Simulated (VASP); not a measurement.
Here is the system:

```
CELL_PARAMETERS angstrom
      5.02717     0.00000     0.00000
      0.00000     5.02717     0.00000
      0.00000     0.00000    25.07577
ATOMIC_POSITIONS crystal
  Ba 0.50000 0.00000 0.34964
  Ba 0.00000 0.50000 0.44988
  Ba 0.50000 0.00000 0.55012
  Ba 0.00000 0.50000 0.65036
```

All values below come from PBE GGA, VASP's PBE PAW potentials (set 64) (plane waves; VASP 6.6.1). Run with PREC = Normal, EDIFF = 1E-5, 400 eV cut-off, 6×6×1 Γ-centred mesh, first-order Methfessel-Paxton smearing of 0.10 eV, potentials Ba_sv.

Question: The ions are relaxed. What does this cell relax into?

Answer: 
```
CELL_PARAMETERS angstrom
      5.02717     0.00000     0.00000
      0.00000     5.02717     0.00000
      0.00000     0.00000    25.07577
ATOMIC_POSITIONS crystal
  Ba 0.50000 0.00000 0.34843
  Ba 0.00000 0.50000 0.45341
  Ba 0.50000 0.00000 0.54659
  Ba 0.00000 0.50000 0.65157
```

Question: How much energy does the relaxation gain?

Answer: The energy (σ→0) changes by -5.1 meV/atom, in 5 ionic steps.

| step | E(σ→0) (eV) | max force (eV/Å) | pressure (GPa) | volume (Å³) |
|---|---|---|---|---|
| 1 | -6.5996 | 0.207 | -0.17 | 633.73 |
| 2 | -6.6040 | 0.184 | -0.18 | 633.73 |
| 3 | -6.6138 | 0.117 | -0.19 | 633.73 |
| 4 | -6.6196 | 0.035 | -0.21 | 633.73 |
| 5 | -6.6199 | 0.022 | -0.21 | 633.73 |

The cell is a thin slab with vacuum, built from Ba (bcc): (100) face.
